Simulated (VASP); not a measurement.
VASP runs on Ta$_{2}$C (space group P-3m1) share one base input (LDA (Ceperley-Alder, Perdew-Zunger), plane waves, VASP's LDA PAW potentials (set 64)) and change the settings named in each case.

KPOINTS:
```
Automatic mesh
0
Gamma
12 12 7
0 0 0
```

**INCAR**
```
ALGO=Normal
EDIFF=1E-6
ENCUT=400
ISIF=2
ISMEAR=0
LASPH=.TRUE.
LCHARG=.FALSE.
LMAXMIX=6
LREAL=.FALSE.
LWAVE=.FALSE.
NELM=100
PREC=Accurate
SIGMA=0.2
SYSTEM=Ta2C
```

### POSCAR
```
Ta2C
1
    3.1148900000     0.0000000000     0.0000000000
   -1.5574450000     2.6975740000     0.0000000000
    0.0000000000     0.0000000000     4.9393000000
Ta C
2 1
Direct
  0.3333330000   0.6666670000   0.2539000000
  0.6666670000   0.3333330000   0.7461000000
  0.0000000000   0.0000000000   0.0000000000
```

POTCAR, in this order: Ta_pv C (LDA.64 set). Program: vasp_std.

| change | E(σ→0) (eV/atom) | pressure (GPa) | largest force (eV/Å) | −TS (eV) |
|---|---|---|---|---|
| base run | -12.5521 | -9.33 | 0.368 | -0.0145 |
| GGA = PS, POTCAR Ta_pv C (PBE.64 set) | -12.2329 | ___ | ___ | ___ |
| GGA_COMPAT = .FALSE., LNONCOLLINEAR = .TRUE., LSORBIT = .TRUE., MAGMOM = 0.0 0.0 0.0 0.0 0.0 0.0 0.0 0.0 0.0, program vasp_ncl | -13.0302 | ___ | ___ | ___ |
| KPOINTS 5×5×3 Γ-centred mesh | -12.5719 | -9.65 | 0.167 | -0.0056 |

Fill in the missing entries.

- GGA = PS, POTCAR Ta_pv C (PBE.64 set), pressure (GPa): -5.03
- GGA = PS, POTCAR Ta_pv C (PBE.64 set), largest force (eV/Å): 0.257
- GGA = PS, POTCAR Ta_pv C (PBE.64 set), −TS (eV): -0.0141
- GGA_COMPAT = .FALSE., LNONCOLLINEAR = .TRUE., LSORBIT = .TRUE., MAGMOM = 0.0 0.0 0.0 0.0 0.0 0.0 0.0 0.0 0.0, program vasp_ncl, pressure (GPa): -9.09
- GGA_COMPAT = .FALSE., LNONCOLLINEAR = .TRUE., LSORBIT = .TRUE., MAGMOM = 0.0 0.0 0.0 0.0 0.0 0.0 0.0 0.0 0.0, program vasp_ncl, largest force (eV/Å): 0.372
- GGA_COMPAT = .FALSE., LNONCOLLINEAR = .TRUE., LSORBIT = .TRUE., MAGMOM = 0.0 0.0 0.0 0.0 0.0 0.0 0.0 0.0 0.0, program vasp_ncl, −TS (eV): -0.0127

Energies of different potentials or functionals have different zeros.  Unless said otherwise, spin-orbit coupling is left out, though it shifts the bands of the heavy elements here. At 400 eV the pressure can carry a Pulay error.

Left out are runs that ran out of time, are held back, or changed the cell or the kind of run, fixed moments of cells without a moment, rows past the twelfth, gaps on odd meshes, pressures of charged cells and columns that move by less than the noise.

The structure comes from a computed database's Ta2C entry (P-3m1); how it stands against other phases isn't given here. The cell was not relaxed at this level, forces remain on its atoms.
